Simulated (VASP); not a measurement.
# BIr (Pm-3m) in VASP: a series of runs

BIr is run at these levels: PBEsol; tasks: relaxation of cell and atoms.

All numbers are computed with VASP 6.6.1; they aren't measurements. Logs are shortened: lines on timing, memory, paths and dates and some standing lists are left out, and cuts for length are marked.

## Step 1: The cell of the first run

The structure is cubic, space group Pm-3m (No. 221). The conventional cell has a = 2.736 Å, b = 2.736 Å, c = 2.736 Å, α = 90.00°, β = 90.00°, γ = 90.00°. B (site symmetry m-3m) has 8 Ir at 2.37 Å and 6 B at 2.74 Å within 3.1 Å. Within 3.1 Å of Ir (site symmetry m-3m) lie 8 B at 2.37 Å and 6 Ir at 2.74 Å.

## Step 2: Relaxation of cell and atoms, PBEsol, target pressure 2 GPa, at which the enthalpy is minimised

The input, INCAR:

```
ALGO = Normal
EDIFF = 1E-7
EDIFFG = -0.01
ENCUT = 500
GGA = PS
GGA_COMPAT = False
IBRION = 2
ISIF = 3
ISMEAR = -1
LASPH = True
LCHARG = False
LREAL = False
LWAVE = False
NELM = 120
NELMIN = 4
NSW = 60
PREC = Accurate
PSTRESS = 20.0
SIGMA = 0.05
```

The input, KPOINTS:

```
k-points
0
Gamma
  10 10 10
```

The input, POSCAR:

```
BIr
1.0
    2.7359300000      0.0000000000      0.0000000000
    0.0000000000      2.7359300000      0.0000000000
    0.0000000000      0.0000000000      2.7359300000
B Ir
1 1
Direct
    0.5000000000      0.5000000000      0.5000000000
    0.0000000000      0.0000000000      0.0000000000
```

Potentials or basis: VASP PAW PBE potentials, release 64 (B, Ir).

Started as:

```bash
$ cat potpaw_PBE.64/B/POTCAR potpaw_PBE.64/Ir/POTCAR > POTCAR
$ mpirun -np 1 vasp_std > vasp.out
```

OUTCAR:

```text
EDIFF = 1E-7
   EDIFFG = -0.01
   ENCUT = 500
   GGA = PS
   IBRION = 2
   ISIF = 3
   ISMEAR = -1
   LASPH = True
   LREAL = False
   NELM = 120
   NELMIN = 4
   NSW = 60
   PREC = Accurate
   PSTRESS = 20.0

 ion  position               nearest neighbor table
   1  0.500  0.500  0.500-   2 2.37   2 2.37   2 2.37   2 2.37   2 2.37   2 2.37   2 2.37   2 2.37

   2  0.000  0.000  0.000-   1 2.37   1 2.37   1 2.37   1 2.37   1 2.37   1 2.37   1 2.37   1 2.37

  LATTYP: Found a simple cubic cell.
 ALAT       =     2.7359300000

  Lattice vectors:

 A1 = (   2.7359300000,   0.0000000000,   0.0000000000)
 A2 = (   0.0000000000,   2.7359300000,   0.0000000000)
 A3 = (   0.0000000000,   0.0000000000,   2.7359300000)

Analysis of symmetry for initial positions (statically):
=====================================================================
 Subroutine PRICEL returns:
 Original cell was already a primitive cell.

 Routine SETGRP: Setting up the symmetry group for a
 simple cubic supercell.

 Subroutine GETGRP returns: Found 48 space group operations
 (whereof 48 operations were pure point group operations)
 out of a pool of 48 trial point group operations.

The static configuration has the point symmetry O_h .

Analysis of symmetry for dynamics (positions and initial velocities):
=====================================================================
 Subroutine PRICEL returns:
 Original cell was already a primitive cell.

 Routine SETGRP: Setting up the symmetry group for a
 simple cubic supercell.

 Subroutine GETGRP returns: Found 48 space group operations
 (whereof 48 operations were pure point group operations)
 out of a pool of 48 trial point group operations.

The dynamic configuration has the point symmetry O_h .

 Subroutine INISYM returns: Found 48 space group operations
 (whereof 48 operations are pure point group operations),
 and found     1 'primitive' translations

----------------------------------------------------------------------------------------

                                     Primitive cell

  volume of cell :      20.4793

  direct lattice vectors                    reciprocal lattice vectors
     2.735930000  0.000000000  0.000000000     0.365506427  0.000000000  0.000000000
     0.000000000  2.735930000  0.000000000     0.000000000  0.365506427  0.000000000
     0.000000000  0.000000000  2.735930000     0.000000000  0.000000000  0.365506427

  length of vectors
     2.735930000  2.735930000  2.735930000     0.365506427  0.365506427  0.365506427

  position of ions in fractional coordinates (direct lattice)
     0.500000000  0.500000000  0.500000000
     0.000000000  0.000000000  0.000000000

  ion indices of the primitive-cell ions
   primitive index   ion index
                 1           1
                 2           2

----------------------------------------------------------------------------------------

 KPOINTS: k-points

Automatic generation of k-mesh.
 Grid dimensions read from file:
 generate k-points for:   10   10   10

 Generating k-lattice:

  Cartesian coordinates                     Fractional coordinates (reciprocal lattice)
     0.036550643  0.000000000  0.000000000     0.100000000  0.000000000  0.000000000
     0.000000000  0.036550643  0.000000000     0.000000000  0.100000000  0.000000000
     0.000000000  0.000000000  0.036550643     0.000000000  0.000000000  0.100000000

  Length of vectors
     0.036550643  0.036550643  0.036550643

  Shift w.r.t. Gamma in fractional coordinates (k-lattice)
     0.000000000  0.000000000  0.000000000

 Subroutine IBZKPT returns following result:
 ===========================================

 Found     56 irreducible k-points:

 Following reciprocal coordinates:
            Coordinates               Weight
  0.000000  0.000000  0.000000      1.000000
  0.100000  0.000000  0.000000      6.000000
  0.200000  0.000000  0.000000      6.000000
  0.300000  0.000000  0.000000      6.000000
  0.400000  0.000000  0.000000      6.000000
  0.500000  0.000000  0.000000      3.000000
[... 16 lines left out ...]
  0.200000  0.100000  0.100000     24.000000
  0.300000  0.100000  0.100000     24.000000
 [... further k-points ...]
   k-points           NKPTS =     56   k-points in BZ     NKDIM =     56   number of bands    NBANDS=     10
   number of dos      NEDOS =    301   number of ions     NIONS =      2
   total plane-waves  NPLWV =   8000
   dimension x,y,z NGX =    20 NGY =   20 NGZ =   20
   dimension x,y,z NGXF=    40 NGYF=   40 NGZF=   40
   ions per type =               1   1
   NGX,Y,Z   is equivalent  to a cutoff of  12.15, 12.15, 12.15 a.u.
   NGXF,Y,Z  is equivalent  to a cutoff of  24.31, 24.31, 24.31 a.u.
 SYSTEM =  unknown system
   PREC   = accura    normal or accurate (medium, high low for compatibility)
   ISTART =      0    job   : 0-new  1-cont  2-samecut
   ICHARG =      2    charge: 1-file 2-atom 10-const
   ISPIN  =      1    spin polarized calculation?
   LNONCOLLINEAR =      F non collinear calculations
   LSORBIT =      F    spin-orbit coupling
   LASPH  =      T    aspherical Exc in radial PAW
   ENCUT  =  500.0 eV  36.75 Ry    6.06 a.u.   4.99  4.99  4.99*2*pi/ulx,y,z
   NELM   =    120;   NELMIN=  4; NELMDL= -5     # of ELM steps
   EDIFF  = 0.1E-06   stopping-criterion for ELM
   LREAL  =      F    real-space projection
   EDIFFG = -.1E-01   stopping-criterion for IOM
   NSW    =     60    number of steps for IOM
   IBRION =      2    ionic relax: 0-MD 1-quasi-New 2-CG
   NFREE  =      1    steps in history (QN), initial steepest desc. (CG)
   ISIF   =      3    stress and relaxation
   ISYM   =      2    0-nonsym 1-usesym 2-fastsym
   POTIM  = 0.5000    time-step for ionic-motion
   TEBEG  =    0.0;   TEEND  =   0.0 temperature during run
   PSTRESS=   20.0 pullay stress
   NELECT =      12.0000    total number of electrons
   NUPDOWN=      -1.0000    fix difference up-down
   EMIN   =  10.00;   EMAX   =-10.00  energy-range for DOS
   EFERMI =   0.00;   METHOD = LEGACY
   ISMEAR =    -1;   SIGMA  =   0.05  broadening in eV -4-tet -1-fermi 0-gaus
   EFERMI_NEDOS =   21; number of points for ismear=-14 and -15
   IALGO  =     38    algorithm
   IMIX   =      4    mixing-type and parameters
     AMIX     =   0.40;   BMIX     =  1.00
     AMIX_MAG =   1.60;   BMIX_MAG =  1.00
  volume/ion in A,a.u.               =      10.24        69.10
  Fermi-wavevector in a.u.,A,eV,Ry     =   1.369925  2.588784 25.533995  1.876696
  Thomas-Fermi vector in A             =   2.495757
   LORBIT       =      0    0 simple, 1 ext, 2 COOP (PROOUT), +10 PAW based schemes
   GGA     = PS    functional components
   LHFCALC =     F    Hartree Fock is set to
   AEXX    =    0.0000 exact exchange contribution
   IVDW    =     0    specifies the selected vdW correction
   LEPSILON=     F    determine dielectric tensor
   LRPA    =     F    only Hartree local field effects (RPA)
 conjugate gradient relaxation of ions
 non-spin polarized calculation
  energy-cutoff  :      500.00
  volume of cell :       20.48
 maximum number of plane-waves:       552
 NGX is ok and might be reduce to    20
   NGX =  9   NGY =  9   NGZ =  9

--------------------------------------- Ionic step        1  -------------------------------------------

 number of electron      11.9999998 magnetization

 Free energy of the ion-electron system (eV)
  ---------------------------------------------------
  ext. energy  EPLUGINS =         0.00000000
  ---------------------------------------------------
  free energy    TOTEN  =       -16.66634333 eV

  energy without entropy =      -16.66316748  energy(sigma->0) =      -16.66475541

------------------------ aborting loop because EDIFF is reached ----------------------------------------

  FORCE on cell =-STRESS in cart. coord.  units (eV):
  Direction    XX          YY          ZZ          XY          YZ          ZX
  --------------------------------------------------------------------------------------
  -------------------------------------------------------------------------------------
  Total       -0.9187595     -0.9187595     -0.9187595      0.0000000     -0.0000000      0.0000000
  in kB      -71.8782506    -71.8782506    -71.8782506      0.0000000     -0.0000000      0.0000000
  external PRESSURE =     -91.8782506 kB  Pullay stress =      20.0000000 kB
[... 99 lines left out ...]
  enthalpy is  TOTEN    =       -16.4259702246 eV   P V=        0.2493020316

--------------------------------------- Ionic step        4  -------------------------------------------

 number of electron      11.9999997 magnetization

 Free energy of the ion-electron system (eV)
  ---------------------------------------------------
  ext. energy  EPLUGINS =         0.00000000
  ---------------------------------------------------
  free energy    TOTEN  =       -16.67515383 eV

  energy without entropy =      -16.67190389  energy(sigma->0) =      -16.67352886

 E-fermi :  10.9020     XC(G=0): -13.8158

 val. band max:       10.8593606710   @ k =   0.4000   0.4000   0.3000
 cond. band min:      10.9456313187   @ k =   0.3000   0.0000   0.0000
 fundamental gap:      0.0862706477
 Fermi energy:        10.9019818623

 k-point     1 :       0.0000    0.0000    0.0000
  band No.  band energies     occupation
      1      -3.7139      2.00000
      2       3.7396      2.00000
      3       3.7396      2.00000
      4       9.6882      2.00000
      5       9.6882      2.00000
      6       9.6882      2.00000
      7      12.4325      0.00000
      8      12.4325      0.00000
      9      12.4325      0.00000
     10      21.4098      0.00000
[... 287 lines left out ...]
 k-point    24 :       0.3000    0.1000    0.1000
  band No.  band energies     occupation
      1      -1.3580      2.00000
      2       3.7446      2.00000
      3       4.4980      2.00000
      4       6.5703      2.00000
      5       6.9275      2.00000
      6       9.1407      2.00000
      7      11.5932      0.00000
      8      15.6280      0.00000
      9      16.1092      0.00000
     10      21.9246      0.00000

 [... further k-points ...]

------------------------ aborting loop because EDIFF is reached ----------------------------------------

  FORCE on cell =-STRESS in cart. coord.  units (eV):
  Direction    XX          YY          ZZ          XY          YZ          ZX
  --------------------------------------------------------------------------------------
  -------------------------------------------------------------------------------------
  Total        0.2471420      0.2471420      0.2471420      0.0000000      0.0000000     -0.0000000
  in kB       19.8367204     19.8367204     19.8367204      0.0000000      0.0000000     -0.0000000
  external PRESSURE =      -0.1632796 kB  Pullay stress =      20.0000000 kB
[... 17 lines left out ...]
  FREE ENERGIE OF THE ION-ELECTRON SYSTEM (eV)
  ---------------------------------------------------
  free  energy   TOTEN  =       -16.6751538290 eV

  energy  without entropy=      -16.6719038929  energy(sigma->0) =      -16.67352886

  enthalpy is  TOTEN    =       -16.4259775407 eV   P V=        0.2491762883

 reached required accuracy - stopping structural energy minimisation
```

Run time: 15 s. Hardware: 1 thread of Intel Xeon Platinum 8559C (Emerald Rapids), shared host; peak memory 0.14 GiB.

What came out:

```
Free energy                                                : -16.6752 eV
Relaxed volume                                             : 9.98 Å³/atom
Relaxed cell                                               : a = 2.713 Å, b = 2.713 Å, c = 2.713 Å, α = 90.00°, β = 90.00°, γ = 90.00°
Space group after relaxing (to 0.1 Å)                      : Pm-3m (No. 221)
Energy change on relaxing (the run minimises the enthalpy) : -4.4 meV/atom
Ionic steps                                                : 4
Pressure after relaxing                                    : 2.0 GPa
Band gap on the k mesh                                     : zero (bands 6 and 7 overlap by 0.96 eV)
```

The path:
```tsv
step	energy change (eV)	largest force (eV/Å)	pressure (GPa)	volume (Å³)
1	0.0000	0.0000	-7.19	20.48
2	0.0974	0.0000	28.51	18.79
3	-0.0089	0.0000	1.80	19.97
4	-0.0088	0.0000	1.98	19.96
```

Final structure:
```yaml
crystal:
  lattice:
    - [2.71266, 0.00000, 0.00000]
    - [0.00000, 2.71266, 0.00000]
    - [0.00000, 0.00000, 2.71266]
  atoms:
    - { symbol: B, position: [0.50000, 0.50000, 0.50000] }
    - { symbol: Ir, position: [0.00000, 0.00000, 0.00000] }
```

Levels at points of the mesh, in eV from the Fermi level:
```csv
k point,band 3,band 4,band 5,band 6,band 7,band 8,band 9,band 10
"(0.00, 0.00, 0.00)",-7.16,-1.21,-1.21,-1.21,1.53,1.53,1.53,10.51
"(0.50, 0.00, 0.00)",-6.33,-4.79,-4.79,-0.89,1.13,7.32,7.32,9.68
"(0.50, 0.50, 0.00)",-4.70,-4.70,-3.24,-3.24,0.75,3.72,4.17,5.79
"(0.50, 0.50, 0.50)",-9.01,-2.96,0.92,0.92,5.23,5.23,5.23,6.98
```

Caveat: the cell is relaxed towards a set pressure, so the run minimises the enthalpy, not the energy; the PAW data sets were made with another functional, which shifts forces and pressure a little; spin-orbit coupling is left out, which moves the levels of the heavy elements.

## Step 3: Relaxation of cell and atoms, PBEsol, target pressure 5 GPa, at which the enthalpy is minimised

The input, INCAR:

```
PREC     = Accurate       # precision mode
ENCUT    = 500            # plane-wave cutoff, eV
EDIFF    = 1E-7           # SCF threshold, eV
ISMEAR   = -1             # smearing method
SIGMA    = 0.05           # smearing width, eV
LREAL    = F              # projectors in reciprocal space
LASPH    = T              # aspherical terms in the spheres
NELM     = 120            # most SCF steps
ALGO     = Normal         # electronic algorithm
ISIF     = 3              # what is computed and relaxed
LWAVE    = F              # write WAVECAR
LCHARG   = F              # write CHGCAR
GGA      = PS             # functional
IBRION   = 2              # ionic algorithm
NSW      = 60             # ionic steps
EDIFFG   = -0.01          # ionic threshold
PSTRESS  = 50.0         
GGA_COMPAT= F            
NELMIN   = 4
```

The input, KPOINTS:

```
Automatic mesh
0
Gamma
  10 10 10
```

POSCAR is that of step 2.

Potentials or basis: VASP PAW PBE potentials, release 64 (B, Ir).

Started as:

```bash
$ cat potpaw_PBE.64/B/POTCAR potpaw_PBE.64/Ir/POTCAR > POTCAR
$ mpirun -np 1 vasp_std > vasp.out
```

OUTCAR:

```text
PREC = Accurate
   ENCUT = 500
   EDIFF = 1E-7
   ISMEAR = -1
   LREAL = F
   LASPH = T
   NELM = 120
   ISIF = 3
   GGA = PS
   IBRION = 2
   NSW = 60
   EDIFFG = -0.01
   PSTRESS = 50.0
   NELMIN = 4

 ion  position               nearest neighbor table
   1  0.500  0.500  0.500-   2 2.37   2 2.37   2 2.37   2 2.37   2 2.37   2 2.37   2 2.37   2 2.37

   2  0.000  0.000  0.000-   1 2.37   1 2.37   1 2.37   1 2.37   1 2.37   1 2.37   1 2.37   1 2.37

  LATTYP: Found a simple cubic cell.
 ALAT       =     2.7359300000

  Lattice vectors:

 A1 = (   2.7359300000,   0.0000000000,   0.0000000000)
 A2 = (   0.0000000000,   2.7359300000,   0.0000000000)
 A3 = (   0.0000000000,   0.0000000000,   2.7359300000)

[... 302 lines left out ...]
 cond. band min:      11.0706892947   @ k =   0.3000   0.0000   0.0000
 fundamental gap:      0.0758205292
 Fermi energy:        11.0307966610

 k-point     1 :       0.0000    0.0000    0.0000
  band No.  band energies     occupation
      1      -3.6772      2.00000
      2       3.7887      2.00000
      3       3.7887      2.00000
      4       9.8072      2.00000
      5       9.8072      2.00000
      6       9.8072      2.00000
      7      12.5489      0.00000
      8      12.5489      0.00000
      9      12.5489      0.00000
     10      21.6519      0.00000
[... 287 lines left out ...]
 k-point    24 :       0.3000    0.1000    0.1000
  band No.  band energies     occupation
      1      -1.3068      2.00000
      2       3.8088      2.00000
      3       4.5565      2.00000
      4       6.6501      2.00000
      5       7.0128      2.00000
      6       9.2511      2.00000
      7      11.7239      0.00000
      8      15.7891      0.00000
      9      16.2654      0.00000
     10      22.1234      0.00000

 [... further k-points ...]

------------------------ aborting loop because EDIFF is reached ----------------------------------------

  FORCE on cell =-STRESS in cart. coord.  units (eV):
  Direction    XX          YY          ZZ          XY          YZ          ZX
  --------------------------------------------------------------------------------------
  -------------------------------------------------------------------------------------
  Total        0.6131574      0.6131574      0.6131574      0.0000000     -0.0000000     -0.0000000
  in kB       49.5935147     49.5935147     49.5935147      0.0000000     -0.0000000     -0.0000000
  external PRESSURE =      -0.4064853 kB  Pullay stress =      50.0000000 kB
[... 21 lines left out ...]
  energy  without entropy=      -16.6686388604  energy(sigma->0) =      -16.67025413

  enthalpy is  TOTEN    =       -16.0536863861 eV   P V=        0.6181830194

 reached required accuracy - stopping structural energy minimisation
```

It took 16 s on 1 thread of Intel Xeon Platinum 8559C (Emerald Rapids), shared host; peak memory 0.14 GiB.

What came out:

* Free energy: -16.6719 eV
* Relaxed volume: 9.90 Å³/atom
* Relaxed cell: a = 2.706 Å, b = 2.706 Å, c = 2.706 Å, α = 90.00°, β = 90.00°, γ = 90.00°
* Space group after relaxing (to 0.1 Å): Pm-3m (No. 221)
* Energy change on relaxing (the run minimises the enthalpy): -2.8 meV/atom
* Ionic steps: 4
* Pressure after relaxing: 5.0 GPa
* Band gap on the k mesh: zero (bands 6 and 7 overlap by 0.97 eV)

The path:
```tsv
step	energy change (eV)	largest force (eV/Å)	pressure (GPa)	volume (Å³)
1	0.0000	0.0000	-7.19	20.48
2	0.2166	0.0000	43.73	18.26
3	-0.0060	0.0000	4.61	19.83
4	-0.0055	0.0000	4.96	19.81
```

Final structure:
```
B Ir
1.0
     2.70574    0.00000    0.00000
     0.00000    2.70574    0.00000
     0.00000    0.00000    2.70574
B Ir
1 1
Direct
  0.50000 0.50000 0.50000
  0.00000 0.00000 0.00000
```

Caveat: the cell is relaxed towards a set pressure, so the run minimises the enthalpy, not the energy; the PAW data sets were made with another functional, which shifts forces and pressure a little; spin-orbit coupling is left out, which moves the levels of the heavy elements.

(Part 1 of 2 ends here.)
